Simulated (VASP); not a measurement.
All values below come from PBEsol GGA, VASP's PBE PAW potentials (set 64) (plane waves; VASP).

VASP ran on this input.

KPOINTS:
```
Automatic mesh
0
Gamma
11 11 11
0 0 0
```

POSCAR:
```
TiOs
1.0
  3.0800000000   0.0000000000   0.0000000000
  0.0000000000   3.0800000000   0.0000000000
  0.0000000000   0.0000000000   3.0800000000
Os Ti
1 1
direct
  0.0000000000   0.0000000000   0.0000000000
  0.5000000000   0.5000000000   0.5000000000
```

**INCAR**
```
! general
SYSTEM  = TiOs
PREC    = Accurate
ENCUT   = 400
LREAL   = F
LASPH   = T

! electronic loop
EDIFF   = 1E-6
NELM    = 100
ALGO    = Normal
LMAXMIX = 6

! smearing
ISMEAR  = 1
SIGMA   = 0.1

! functional
GGA     = PS

! ions
IBRION  = 2
NSW     = 60
ISIF    = 3
EDIFFG  = -0.01

! output
LWAVE   = F
LCHARG  = F
```

POTCAR, in this order: Os Ti_sv (PBE.64 set). Program: vasp_std.

The resulting files:

**OSZICAR**
```
       N       E                     dE             d eps       ncg     rms          rms(c)
DAV:   1     0.149952130854E+03    0.14995E+03   -0.94034E+03  1622   0.138E+03
DAV:   2    -0.717183945145E+01   -0.15712E+03   -0.15323E+03  1610   0.401E+02
DAV:   3    -0.237490380076E+02   -0.16577E+02   -0.16306E+02  2952   0.114E+02
DAV:   4    -0.242520464505E+02   -0.50301E+00   -0.50275E+00  1722   0.181E+01
DAV:   5    -0.242709607492E+02   -0.18914E-01   -0.18912E-01  2472   0.288E+00    0.163E+01
DAV:   6    -0.227544667890E+02    0.15165E+01   -0.12679E+01  2264   0.392E+01    0.102E+01
DAV:   7    -0.222463877196E+02    0.50808E+00   -0.74732E+00  2426   0.210E+01    0.424E+00
DAV:   8    -0.220052331161E+02    0.24115E+00   -0.13627E+00  2188   0.121E+01    0.130E+00
DAV:   9    -0.220024953285E+02    0.27378E-02   -0.66968E-02  1930   0.336E+00    0.247E-01
DAV:  10    -0.220031492515E+02   -0.65392E-03   -0.28647E-03  2134   0.537E-01    0.108E-01
DAV:  11    -0.220031824605E+02   -0.33209E-04   -0.30999E-04  1968   0.201E-01    0.460E-02
DAV:  12    -0.220031536101E+02    0.28850E-04   -0.12849E-04  2364   0.814E-02    0.829E-03
DAV:  13    -0.220031535371E+02    0.73018E-07   -0.19551E-06  1236   0.129E-02
   1 F= -.22003154E+02 E0= -.22002938E+02  d E =-.220032E+02
       N       E                     dE             d eps       ncg     rms          rms(c)
DAV:   1    -0.227824016110E+02   -0.77925E+00   -0.22258E+01  1580   0.649E+01    0.925E+00
DAV:   2    -0.221105835044E+02    0.67182E+00   -0.38848E+00  2122   0.261E+01    0.382E+00
DAV:   3    -0.219984762152E+02    0.11211E+00   -0.20970E+00  2372   0.109E+01    0.236E+00
DAV:   4    -0.219246139239E+02    0.73862E-01   -0.57489E-01  2178   0.788E+00    0.763E-01
DAV:   5    -0.219391985329E+02   -0.14585E-01   -0.35588E-02  1740   0.179E+00    0.375E-01
DAV:   6    -0.219475004810E+02   -0.83019E-02   -0.17023E-02  2420   0.587E-01    0.330E-01
DAV:   7    -0.219509669635E+02   -0.34665E-02   -0.34034E-03  1914   0.444E-01    0.149E-01
DAV:   8    -0.219518106712E+02   -0.84371E-03   -0.19434E-03  2464   0.246E-01    0.941E-02
DAV:   9    -0.219519405076E+02   -0.12984E-03   -0.96463E-05  1874   0.787E-02    0.543E-02
DAV:  10    -0.219519818109E+02   -0.41303E-04   -0.91600E-05  2392   0.578E-02    0.236E-02
DAV:  11    -0.219519832626E+02   -0.14517E-05   -0.57841E-06  1534   0.217E-02    0.910E-03
DAV:  12    -0.219519831167E+02    0.14590E-06   -0.25409E-07   846   0.584E-03
   2 F= -.21951983E+02 E0= -.21951982E+02  d E =0.511704E-01
       N       E                     dE             d eps       ncg     rms          rms(c)
DAV:   1    -0.224576869686E+02   -0.50570E+00   -0.11699E+01  1598   0.490E+01    0.687E+00
DAV:   2    -0.221731217419E+02    0.28457E+00   -0.35752E+00  2198   0.228E+01    0.328E+00
DAV:   3    -0.220272329969E+02    0.14589E+00   -0.17155E+00  2382   0.976E+00    0.162E+00
DAV:   4    -0.219973878591E+02    0.29845E-01   -0.31856E-01  2126   0.567E+00    0.545E-01
DAV:   5    -0.220044506268E+02   -0.70628E-02   -0.17300E-02  1762   0.132E+00    0.321E-01
DAV:   6    -0.220091545608E+02   -0.47039E-02   -0.79050E-03  2488   0.411E-01    0.284E-01
DAV:   7    -0.220095524419E+02   -0.39788E-03   -0.10012E-04  1604   0.891E-02    0.265E-01
DAV:   8    -0.220124121431E+02   -0.28597E-02   -0.65054E-03  2232   0.614E-01    0.490E-02
DAV:   9    -0.220124611986E+02   -0.49056E-04   -0.79191E-04  1800   0.200E-01    0.400E-02
DAV:  10    -0.220124787077E+02   -0.17509E-04   -0.29736E-05  1898   0.461E-02    0.281E-02
DAV:  11    -0.220124921370E+02   -0.13429E-04   -0.52329E-05  1828   0.667E-02    0.265E-02
DAV:  12    -0.220124917724E+02    0.36457E-06   -0.10285E-05  1740   0.265E-02    0.961E-03
DAV:  13    -0.220124916125E+02    0.15991E-06   -0.27368E-07   826   0.479E-03
   3 F= -.22012492E+02 E0= -.22012241E+02  d E =-.933808E-02
       N       E                     dE             d eps       ncg     rms          rms(c)
DAV:   1    -0.220125238905E+02   -0.32118E-04   -0.87367E-04  1604   0.412E-01    0.546E-02
DAV:   2    -0.220125029097E+02    0.20981E-04   -0.20895E-04  2152   0.178E-01    0.257E-02
DAV:   3    -0.220124952547E+02    0.76549E-05   -0.10763E-04  2358   0.769E-02    0.138E-02
DAV:   4    -0.220124930997E+02    0.21551E-05   -0.21789E-05  2146   0.474E-02    0.451E-03
DAV:   5    -0.220124938077E+02   -0.70800E-06   -0.11049E-06  1082   0.106E-02
   4 F= -.22012494E+02 E0= -.22012244E+02  d E =-.934027E-02
```

File OUTCAR:
```
------------------------ aborting loop because EDIFF is reached ----------------------------------------
  FORCE on cell =-STRESS in cart. coord.  units (eV):
  Direction    XX          YY          ZZ          XY          YZ          ZX
  --------------------------------------------------------------------------------------
  Total       -0.0038287     -0.0038287     -0.0038287     -0.0000000     -0.0000000      0.0000000
  in kB       -0.2141580     -0.2141580     -0.2141580     -0.0000000     -0.0000000      0.0000000
  external PRESSURE =      -0.2141580 kB  Pullay stress =       0.0000000 kB
  volume of cell :       28.64
      direct lattice vectors                 reciprocal lattice vectors
     3.059676307 -0.000000000 -0.000000000     0.326831959  0.000000000 -0.000000000
    -0.000000000  3.059676307  0.000000000     0.000000000  0.326831959 -0.000000000
     0.000000000  0.000000000  3.059676307     0.000000000  0.000000000  0.326831959
 POSITION                                       TOTAL-FORCE (eV/Angst)
 -----------------------------------------------------------------------------------
      0.00000      0.00000      0.00000         0.000000      0.000000      0.000000
      1.52984      1.52984      1.52984        -0.000000      0.000000      0.000000
 -----------------------------------------------------------------------------------
    total drift:                                0.000000      0.000000      0.000000
  FREE ENERGIE OF THE ION-ELECTRON SYSTEM (eV)
  ---------------------------------------------------
  free  energy   TOTEN  =       -22.0124938077 eV

  energy  without entropy=      -22.0117432882  energy(sigma->0) =      -22.01224363

 reached required accuracy - stopping structural energy minimisation
```
(Selected blocks of OUTCAR.)

CONTCAR:
```
TiOs
   1.00000000000000
     3.0596763065982375   -0.0000000000000000   -0.0000000000000000
    -0.0000000000000000    3.0596763065982375    0.0000000000000000
     0.0000000000000000    0.0000000000000000    3.0596763065982375
  Os              Ti
     1     1
Direct
     0.0000000000000000    0.0000000000000000    0.0000000000000000
     0.5000000000000000    0.5000000000000000    0.5000000000000000
```

OUTCAR:
```
 val. band max:        9.4849325058   @ k =   0.4545   0.0909   0.0909

 cond. band min:       9.5418071302   @ k =   0.4545   0.4545   0.0909


 Fermi energy:         9.5336899975

 k-point     1 :       0.0000    0.0000    0.0000
  band No.  band energies     occupation
      1     -47.1871      2.00000
      2     -23.4367      2.00000
      3     -23.4367      2.00000
      4     -23.4367      2.00000
      5       0.8886      2.00000
      6       4.0883      2.00000
      7       4.0883      2.00000
      8       8.1632      2.00000
      9       8.1632      2.00000
     10       8.1632      2.00000
     11      11.4144     -0.00000
     12      11.4144     -0.00000
     13      13.3141      0.00000
     14      13.3141      0.00000

 k-point     2 :       0.0909    0.0000    0.0000
  band No.  band energies     occupation
      1     -47.1846      2.00000
      2     -23.4584      2.00000
      3     -23.4363      2.00000
      4     -23.4363      2.00000
      5       1.0729      2.00000
      6       4.1760      2.00000
      7       4.2302      2.00000
      8       8.1292      2.00000
      9       8.1292      2.00000
     10       8.2316      2.00000
     11      11.2266     -0.00000
     12      11.4808     -0.00000
     13      12.9149      0.00000
     14      12.9149      0.00000

 k-point     3 :       0.1818    0.0000    0.0000
  band No.  band energies     occupation
      1     -47.1788      2.00000
      2     -23.5164      2.00000
      3     -23.4351      2.00000
      4     -23.4351      2.00000
      5       1.5970      2.00000
      6       4.4318      2.00000
      7       4.6247      2.00000
      8       8.0445      2.00000
      9       8.0445      2.00000
     10       8.4300      2.00000
     11      10.7095     -0.00000
     12      11.6564      0.00000
     13      12.0797      0.00000
     14      12.0797      0.00000

 k-point     4 :       0.2727    0.0000    0.0000
  band No.  band energies     occupation
...
```

Unless said otherwise, spin-orbit coupling is left out, though it shifts the bands of the heavy elements here.

The structure comes from a measured TiOs entry (Pm-3m) of the Crystallography Open Database, whose conditions weren't checked. This run relaxes it. The result is a metal: the "val. band max" and "cond. band min" in OUTCAR are only mesh levels on either side of the Fermi energy, not the edges of a gap, and band 11 is partly filled at k-points further down the list. Symmetry was kept, so distortions that lower it aren't found.
